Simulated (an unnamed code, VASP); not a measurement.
## Cross-check of Ge between VASP and the unnamed code

Wanted: the spread between two codes on one cell, functional and k mesh. The structure shown is the end of the unnamed-code relaxation below.

Method: plane waves, with VASP 6.6.1 beside it; r2SCAN, in the unnamed code.

## (1) Starting point

The structure is tetragonal, space group I4_1/amd (No. 141). The conventional cell has a = 4.073 Å, b = 4.073 Å, c = 5.604 Å, α = 90.00°, β = 90.00°, γ = 90.00°. Nearest to Ge lie 4 Ge at 2.47 Å.

## (2) the unnamed code: relaxation, r2SCAN

The unnamed code runs on its default PAW (the set named soft_2) files.

This run makes the geometry at which the two programs are then compared.

input.yaml

```yaml
crystal:
  lattice:
    - [4.0729350596, 0.0, 0.0]
    - [0.0, 4.0729350596, 0.0]
    - [0.0, 0.0, 5.76]
  atoms:
    - { symbol: Ge, position: [0.0, 0.0, 0.0] }
    - { symbol: Ge, position: [0.5, 0.0, 0.25] }
    - { symbol: Ge, position: [0.5, 0.5, 0.5] }
    - { symbol: Ge, position: [0.0, 0.5, 0.75] }
kpoints:
  mp_grid: { grid: [6, 6, 4] }
scf:
  occupations: { method: fixed }
  max_iter: 120
hamiltonian:
  xc: r2scan
output: {}
relax:
  f_tol: 0.01
  max_steps: 40
  cell: { fix: [a, b, angles] }
```

The run is started by

```
$ dft run input.yaml --threads 8 --pin off --max-ram 20480MiB --backend cpu --events-out ev --progress --plain --runs-dir out
```

Numbers of over 12 decimals in the logs are rounded to 6 here.

The program printed:

```text
Engine: dft, aarch64-unknown-linux-gnu
Pseudopotentials: kind: paw
Pseudopotential: Ge, paw, valence charge 14, recommended cutoff 500 eV (meta_gga), Ge.paw
Functional definition: r2SCAN
  parameter k0 = 0.174
  parameter k1 = 0.065
  parameter a1 = 4.9479
  exchange = r2scan_x(k0 = k0, k1 = k1, a1 = a1)
  correlation = r2scan_c
Crystal: 4 atoms, lattice volume = 95.551 Å³
Basis set: ecut = 500 eV, 2477 PW (Γ), exchange–correlation on 120×120×180 points (64 copies of the dense FFT grid, shifted against one another)
Bands: 34, of which v1, the nominal top of the filled ones, is band 28 counted from 1 (27 counted from 0)
Symmetry: 32 space group operations
Space group: Fd-3m (ITA 227), of the structure as read, at distance tolerance 4.6e-5 Å
k-points: 30 of 144
Non-local potential: Ge, projectors of the file, l = 0: 2, l = 1: 2, l = 2: 3, l = 3: 1
PAW form: soft (Blöchl's): semilocal exchange-correlation on the pseudo side does not see the compensation charge
PAW frozen core: Ge, regenerated for the run's functional (the file was generated under x = pbe(κ = 0.804, μ = 0.219515), c = pbe(β = 0.066725))
PAW one-centre angular grid: Ge, 590 points (default); XC on 160 Gauss nodes
Initial density: superposition of atomic densities (neutral atoms: chi_scale 0, normalization atom), corrected by the library's trained network
Initial wavefunctions: pseudopotential atomic-orbital guess
Functional: x = r2scan, c = r2scan; τ floored in thin density (d = 2e-4 eV/Å³)
SCF iter   1: F=—  HF=-17211.547788 eV  |F-HF|=—  |Δ(HF+E_count)|=         —  Δρ=5.96e-3  dr2=1.05e-2  dr2_τ=7.34e-3  ethr=1.77e-3  ⟨swp⟩=4.5  Hψ=3325  notcnv=0  defer=102
preconditioner: auto → Resta (q_TF=auto, 2.496 Å⁻¹)  ε∞=2.5  [insulator: Δε(μ)=0.000 eV  Ē_g=23.375 eV  n_scr=28 (ndim 8)  ℏωp=28.4 eV  f_vac=0.092  ε∞_Penn≈2.5]
SCF iter   2: F=—  HF=-17211.560063 eV  |F-HF|=—  |Δ(HF+E_count)|=   1.23e-2  Δρ=1.63e-3  dr2=1.06e-3  dr2_τ=3.42e-5  ethr=1.88e-5  ⟨swp⟩=2.4  Hψ=2187  notcnv=0  defer=117
SCF iter   3: F=—  HF=-17211.560252 eV  |F-HF|=—  |Δ(HF+E_count)|=   1.90e-4  Δρ=1.03e-3  dr2=4.05e-4  dr2_τ=3.89e-6  ethr=1.90e-6  ⟨swp⟩=2.5  Hψ=1836  notcnv=0  defer=113
SCF iter   4: F=—  HF=-17211.560290 eV  |F-HF|=—  |Δ(HF+E_count)|=   3.76e-5  Δρ=1.01e-4  dr2=6.89e-6  dr2_τ=6.13e-8  ethr=7.22e-7  ⟨swp⟩=2.0  Hψ=1113  notcnv=0  defer=65
automatic band count: iteration 4 solves 33 bands in place of 34: the levels show a gap, and the empty bands left out lie too high to hold charge; the band table lists the bands solved (type scf.n_extra_bands for more)
SCF iter   5: F=—  HF=-17211.560284 eV  |F-HF|=—  |Δ(HF+E_count)|=   5.63e-6  Δρ=1.62e-5  dr2=2.39e-7  dr2_τ=1.81e-9  ethr=1.23e-8  ⟨swp⟩=4.0  Hψ=2197  notcnv=0  defer=61
automatic band count: iteration 5 solves 34 bands in place of 33: the levels no longer show a gap clear of their residuals, so the SCF keeps every band
SCF iter   6: F=-17211.560285 eV  HF=-17211.560285 eV  |F-HF|=1.34e-9  |Δ(HF+E_count)|=   1.15e-7  Δρ=1.25e-6  dr2=9.83e-10  dr2_τ=1.98e-11  ethr=1.79e-10  ⟨swp⟩=4.0  Hψ=3060  notcnv=0
SCF 1 converged in 6 iterations: F = -17211.560285 eV  dr2 = 9.83e-10
  greatest PAW one-centre occupation: 0.998 electrons in one spin orbital (limit 2), on the Ge atom at site 3 (counted from 0), in its partial waves of l = 2
relax step   1: F+E_penalty+E_count = -17211.56028456 eV  Δ(F+E_penalty+E_count) = +0.000e0 eV  max|allowed force component| = 3.123e-17 eV/Å  Δτ_max = 0.0000 Å  P = -2.706 GPa  Ω = 95.551 Å³  fix = [a, b, alpha, beta, gamma]  reactions: a -2.520, b -2.520 GPa  (6 SCF iters, dr2 threshold 1.00e-7 eV, accepted)
[...]
relax step   2: F+E_penalty+E_count = -17211.58602417 eV  Δ(F+E_penalty+E_count) = -2.574e-2 eV  max|allowed force component| = 7.633e-17 eV/Å  Δτ_max = 0.0000 Å  P = -1.013 GPa  Ω = 92.670 Å³  energy of the carried Pulay correction = +8.949e-4 eV  fix = [a, b, alpha, beta, gamma]  reactions: a -1.692, b -1.692 GPa  (6 SCF iters, dr2 threshold 4.00e-7 eV, accepted)
[...]
relax step   3: F+E_penalty+E_count = -17211.58622445 eV  Δ(F+E_penalty+E_count) = -2.003e-4 eV  max|allowed force component| = 5.898e-17 eV/Å  Δτ_max = 0.0000 Å  P = -1.221 GPa  Ω = 92.960 Å³  energy of the carried Pulay correction = +8.035e-4 eV  fix = [a, b, alpha, beta, gamma]  reactions: a -1.820, b -1.820 GPa  (5 SCF iters, dr2 threshold 2.97e-7 eV, accepted)
[...]
relax step   4: F+E_penalty+E_count = -17211.58551720 eV  Δ(F+E_penalty+E_count) = +7.073e-4 eV  max|allowed force component| = 5.898e-17 eV/Å  Δτ_max = 0.0000 Å  P = -1.226 GPa  Ω = 92.960 Å³  fix = [a, b, alpha, beta, gamma]  reactions: a -1.823, b -1.823 GPa  stress off target by 3.28e-2 GPa on what of the cell is left free  SCF on the basis re-selected at this cell (its energy is not comparable with the rows above)  (5 SCF iters)
basis re-selected at this cell: Δ(F+E_penalty+E_count) = +7.073e-4 eV, ΔP = -0.006 GPa vs the last step (what re-selecting the basis moved, of the pressure what is left beyond the Pulay correction that the steps carried, after the strain that the cell walked since its last selection, with what the two solves' SCF thresholds leave and, on support functions, any second-order correction that the steps lacked; it is no m [...]
SCF converged after 5 iterations
Free energy (F): -17211.585517 eV
Harris-Foulkes:  -17211.585517 eV  (|F-HF|=3.64e-12)
Internal energy: -17211.585517 eV  (E = F + TS)
E sigma→0 (E₀):  -17211.585517 eV
Fermi energy:    8.180046 eV
--- Per-component energies (eV) ---
  E_band       = -652.074972
  E_kinetic    = 442.934367
  E_local      = -9962.082803  (includes V_loc(G=0)·N_el)
  E_nonlocal   = 1679.530523
  E_hartree    = 4372.665929
  E_xc         = -275.832553
  E_vxc        = -270.844719  (∫ρ·V_xc dr)
  E_paw        = -8136.306481  (= ΣΔE_a)
  E_vpaw       = -1302.183923  (= ΣTr[D̂ρ^β])
  E_aug_tail   = 0.000065  (compensation charges beyond the density's cutoff)
  E_vtau       = 15.239699  (kinetic-family band-sum trace: ∫τ·v_τ [+ j·A + Jᵃ·Aᵃ] dr)
  E_ewald      = -5328.151502
  E_core_change = -4.343063  (= ΣΔE_core)
  E_smearing   = -0.000000  (= −TS)
  E_closure    = -0.000000  (closes the sum)
  Σ components = -17211.585517   (vs F -17211.585517, Δ=0.00e0)
--- Forces (eV/Å), atoms counted from 1 ---
  atom   1  Ge    -0.00000000     0.00000000    -0.00000000
  atom   2  Ge     0.00000000    -0.00000000    -0.00000000
  atom   3  Ge    -0.00000000     0.00000000     0.00000000
  atom   4  Ge     0.00000000    -0.00000000     0.00000000
  max |Σ_I F_I| component: 6.94e-18 eV/Å
--- Stress (GPa, compression-positive) ---
       -1.823294      -0.000000      -0.000000
       -0.000000      -1.823294      -0.000000
       -0.000000      -0.000000      -0.032786
  P = ⅓ Tr σ = -1.2265 GPa (-12.265 kbar)
--- Relaxed structure (3 steps of the walk, 3 accepted, 1 SCFs on fresh bases) ---
  F+E_penalty+E_count = -17211.58551720 eV   max|allowed force component| = 5.898e-17 eV/Å   (the final SCF, on the basis selected at the relaxed cell)
  cell:  # Å, volume = 92.9601 Å³
    - [4.0729350596, 0, 0]
    - [0, 4.0729350596, 0]
    - [0, 0, 5.603786]
  atoms:
    - { symbol: Ge, position: [0, 0, 0] }
    - { symbol: Ge, position: [0.500000, 0, 0.25] }
    - { symbol: Ge, position: [0.500000, 0.500000, 0.5] }
    - { symbol: Ge, position: [0, 0.500000, 0.750000] }
```

The job ended after 10 s (8 threads of Arm Neoverse N1, shared host; peak memory 0.7 GiB).

In the SCF lines HF is the Harris–Foulkes energy and dr2 the Hartree energy of the density residual, in eV; the loop may stop once dr2 is under the threshold and the program's other checks hold. Hψ counts applications of the Hamiltonian.

## (3) VASP: single point, r2SCAN

The same cell, functional and mesh now go to VASP, with its own data sets.

Lines of VASP's logs that name or quote its potential files are left out.

INCAR

```
SYSTEM = Ge
PREC = Accurate
ENCUT = 550
EDIFF = 1E-06
NELM = 120
ISMEAR = 0
SIGMA = 0.01
LREAL = .FALSE.
ALGO = Normal
METAGGA = R2SCAN
LASPH = .TRUE.
NBANDS = 34
LORBIT = 11
LWAVE = .FALSE.
LCHARG = .FALSE.
ISIF = 2
GGA_COMPAT = .FALSE.
LMIXTAU = .TRUE.
KPAR = 2
```

POSCAR

```
Ge
1.0
    4.0729350596      0.0000000000      0.0000000000
    0.0000000000      4.0729350596      0.0000000000
    0.0000000000      0.0000000000      5.6037858968
Ge
4
Direct
    0.0000000000      0.0000000000      0.0000000000
    0.5000000000      0.0000000000      0.2500000000
    0.5000000000      0.5000000000      0.5000000000
    0.0000000000      0.5000000000      0.7500000000
```

KPOINTS

```
Automatic mesh
0
Gamma
6 6 4
0 0 0
```

PAW data sets: Ge_d (PBE family, release 64).

The run is started by

```
$ mpirun -np 2 vasp_std
```

The program printed:

```text
[banner, memory and clock lines left out]
running    2 mpi-ranks, on    1 nodes
 distrk:  each k-point on    1 cores,    2 groups
 distr:  one band on    1 cores,    1 groups

 POSCAR found type information on POSCAR Ge
 POSCAR found :  1 types and       4 ions
|                                                                             |
|               ----> ADVICE to this user running VASP <----                  |
|                                                                             |
|     You enforced a specific xc type in the INCAR file but a different       |
|     [... a line on the potential file left out ...]
|     I HOPE YOU KNOW WHAT YOU ARE DOING!                                     |
|                                                                             |

 LDA part: xc-table for (None), standard interpolation
 POSCAR, INCAR and KPOINTS ok, starting setup
 FFT: planning ... GRIDC
 FFT: planning ... GRID_SOFT
 FFT: planning ... GRID
 WAVECAR not read
 entering main loop
       N       E                     dE             d eps       ncg     rms          rms(c)
DAV:   1     0.472983787830E+03    0.47298E+03   -0.30271E+04  2282   0.478E+03
DAV:   2     0.285834299336E+02   -0.44440E+03   -0.43646E+03  2040   0.880E+02
DAV:   3    -0.561271018582E+02   -0.84711E+02   -0.83637E+02  2256   0.224E+02
DAV:   4    -0.607473955159E+02   -0.46203E+01   -0.46049E+01  2354   0.609E+01
DAV:   5    -0.608459131749E+02   -0.98518E-01   -0.98491E-01  2284   0.987E+00    0.461E+00
DAV:   6    -0.575965884645E+02    0.32493E+01   -0.69957E-01  2172   0.123E+01    0.254E+00
DAV:   7    -0.526647483027E+02    0.49318E+01   -0.83193E-01  2112   0.777E+00    0.820E-01
DAV:   8    -0.546062646933E+02   -0.19415E+01   -0.40314E-01  2078   0.429E+00    0.455E-01
DAV:   9    -0.553479101949E+02   -0.74165E+00   -0.28434E-01  2130   0.272E+00    0.261E-01
DAV:  10    -0.554512479995E+02   -0.10334E+00   -0.93542E-02  2220   0.224E+00    0.158E-01
DAV:  11    -0.554409581165E+02    0.10290E-01   -0.40393E-03  2184   0.540E-01    0.150E-01
DAV:  12    -0.554433577674E+02   -0.23997E-02   -0.13683E-03  2244   0.267E-01    0.739E-02
DAV:  13    -0.554492298665E+02   -0.58721E-02   -0.67821E-03  2064   0.551E-01    0.470E-02
DAV:  14    -0.554489589639E+02    0.27090E-03   -0.33167E-04  2358   0.138E-01    0.414E-02
DAV:  15    -0.554488322676E+02    0.12670E-03   -0.81658E-06  1724   0.190E-02    0.464E-02
DAV:  16    -0.554493455379E+02   -0.51327E-03   -0.52997E-05  1828   0.460E-02    0.273E-02
DAV:  17    -0.554500255708E+02   -0.68003E-03   -0.18443E-04  2236   0.810E-02    0.781E-03
DAV:  18    -0.554500110562E+02    0.14515E-04   -0.41687E-06  1812   0.162E-02    0.678E-03
DAV:  19    -0.554500716090E+02   -0.60553E-04   -0.17285E-05  1586   0.279E-02    0.544E-03
DAV:  20    -0.554500729270E+02   -0.13180E-05   -0.26508E-06  1832   0.132E-02    0.111E-03
DAV:  21    -0.554500739382E+02   -0.10112E-05   -0.39600E-07  1246   0.540E-03    0.590E-04
DAV:  22    -0.554500770207E+02   -0.30825E-05   -0.46836E-07  1306   0.563E-03    0.312E-04
DAV:  23    -0.554500772357E+02   -0.21496E-06   -0.71773E-08  1044   0.262E-03
   1 F= -.55450077E+02 E0= -.55450039E+02  d E =-.773463E-04
```

Parts of OUTCAR (step 3):

```text
ion  position               nearest neighbor table
   1  0.000  0.000  0.000-   2 2.47   4 2.47   4 2.47   2 2.47
   2  0.500  0.000  0.250-   1 2.47   3 2.47   3 2.47   1 2.47
   3  0.500  0.500  0.500-   2 2.47   4 2.47   2 2.47   4 2.47
   4  0.000  0.500  0.750-   1 2.47   3 2.47   1 2.47   3 2.47

  LATTYP: Found a simple tetragonal cell.
 ALAT       =     4.0729350596
 C/A-ratio  =     1.3758593778

 Subroutine GETGRP returns: Found 16 space group operations
 (whereof  8 operations were pure point group operations)

The static configuration has the point symmetry D_2d.
 The point group associated with its full space group is D_4h.

 Found     30 irreducible k-points:

   k-points           NKPTS =     30   k-points in BZ     NKDIM =     30   number of bands    NBANDS=     34

   dimension x,y,z NGX =    32 NGY =   32 NGZ =   48
   dimension x,y,z NGXF=    64 NGYF=   64 NGZF=   96

   ENCUT  =  550.0 eV  40.42 Ry    6.36 a.u.   7.79  7.79 10.72*2*pi/ulx,y,z

   NELECT =      56.0000    total number of electrons

 k-points in reciprocal lattice and weights: Automatic mesh
   0.00000000  0.00000000  0.00000000       0.007
   0.16666667  0.00000000  0.00000000       0.028
   0.33333333  0.00000000  0.00000000       0.028
   0.50000000  0.00000000  0.00000000       0.014
   0.16666667  0.16666667  0.00000000       0.028
   0.33333333  0.16666667  0.00000000       0.056
   0.50000000  0.16666667  0.00000000       0.028
   0.33333333  0.33333333  0.00000000       0.028
   0.50000000  0.33333333  0.00000000       0.028
[...]
0.50000000  0.33333333  0.50000000       0.028
   0.50000000  0.50000000  0.50000000       0.007

 average (electrostatic) potential at core
       1 -79.6748       2 -79.6748       3 -79.6748       4 -79.6748

 E-fermi :   4.6948

 k-point     1 :       0.0000    0.0000    0.0000
  band No.  band energies     occupation
    ...
     25       1.2898      2.00000
     26       4.4769      2.00000
     27       4.4769      2.00000
     28       4.6937      1.12818
     29       4.6959      0.87182
     30       5.4024      0.00000
     31       5.4024      0.00000
     32       7.1575      0.00000
     33       7.3048      0.00000
     34       7.3048      0.00000

 k-point     2 :       0.1667    0.0000    0.0000
  band No.  band energies     occupation
    ...
     24       0.5436      2.00000
     25       1.4902      2.00000
     26       2.0537      2.00000
     27       3.7256      2.00000
     28       4.2901      2.00000
     29       5.5840      0.00000
     30       6.0880      0.00000
     31       7.1048      0.00000
     32       7.5634      0.00000
     33       7.7720      0.00000
    ...

 k-point     3 :       0.3333    0.0000    0.0000
  band No.  band energies     occupation
    ...
     24      -0.2467      2.00000
     25       0.1304      2.00000
     26       2.0575      2.00000
     27       2.1007      2.00000
     28       3.7151      2.00000
     29       6.0673      0.00000
     30       6.5636      0.00000
     31       8.3323      0.00000
     32       8.7261      0.00000
     33       9.9322      0.00000
    ...

  Total       -0.9489229     -0.9489229      0.0662806      0.0000000      0.0000000      0.0000000
  in kB      -16.3547904    -16.3547904      1.1423543      0.0000000      0.0000000      0.0000000
  external PRESSURE =     -10.5224089 kB  Pullay stress =       0.0000000 kB

  energy-cutoff  :      550.00
  volume of cell :       92.96
      direct lattice vectors                 reciprocal lattice vectors
     4.072935060  0.000000000  0.000000000     0.245523188  0.000000000  0.000000000
     0.000000000  4.072935060  0.000000000     0.000000000  0.245523188  0.000000000
     0.000000000  0.000000000  5.603785897     0.000000000  0.000000000  0.178450786

 POSITION                                       TOTAL-FORCE (eV/Angst)
 -----------------------------------------------------------------------------------
      0.00000      0.00000      0.00000         0.000000     -0.000000      0.000000
      2.03647      0.00000      1.40095         0.000000      0.000000      0.000000
      2.03647      2.03647      2.80189        -0.000000     -0.000000     -0.000000
      0.00000      2.03647      4.20284         0.000000      0.000000     -0.000000
 -----------------------------------------------------------------------------------
    total drift:                               -0.000000      0.000000     -0.000000

  FREE ENERGIE OF THE ION-ELECTRON SYSTEM (eV)
  ---------------------------------------------------
  free  energy   TOTEN  =       -55.4500772357 eV

  energy  without entropy=      -55.4499998894  energy(sigma->0) =      -55.45003856

 total charge
# of ion       s       p       d       tot
------------------------------------------
    1        1.105   1.265  10.019  12.389
    2        1.105   1.265  10.019  12.389
    3        1.105   1.265  10.019  12.389
    4        1.105   1.265  10.019  12.389
--------------------------------------------------
tot          4.420   5.061  40.074  49.555

[... 3 further parts left out ...]
```

The k-mesh is coarse for a metal.

The run ends at a pressure of -1.05 GPa.

## (4) Side by side

Known differences besides the potentials themselves: VASP keeps PBE cores, the unnamed code makes them for the functional; fixed occupations in the unnamed code, narrow Gaussian smearing in VASP; the cutoff is 500 eV in the unnamed code and 550 eV in VASP; the unnamed code's pressure holds a Pulay correction, VASP's none. Total energies have different zeros and are not compared.

Compared:

```
              quantity  unnamed  VASP  difference
        pressure (GPa)   -1.23  -1.05       -0.17
gap on the k mesh (eV)   0.038  0.000      +0.038
```

Our record labels this cell a metal in VASP alone; each run is judged by its own test, so with a small gap or wide smearing the label says little about the levels. A gap on the mesh is an upper bound, since the band edges may lie between its points.

## (5) What came out

| Quantity | Value |
| --- | --- |
| difference in gap on the k mesh (single point, r2SCAN) | 0.038 eV |

In words: The difference in gap on the k mesh is 0.038 eV (single point, r2SCAN), within the 0.08 eV picked in this series as the mark of a large difference. Such differences can come from data sets, numerical settings and the points named under the comparisons, not from the functional's error against experiment.

[Lines on the potential files, build, host, timing and source positions are cut from VASP's logs without a mark.]

[Logs are printed without paths, hosts, clocks, repeated set-up lines and the standing remarks that a program may print on its own settings, such as how far it seeks lower states.]

[Hosts, paths, dates, database ids (printed as entryN), source tags and the programs' standing remarks are cut or masked in the printed files.]

[VASP runs that did not converge can be left out without a line of their own.]
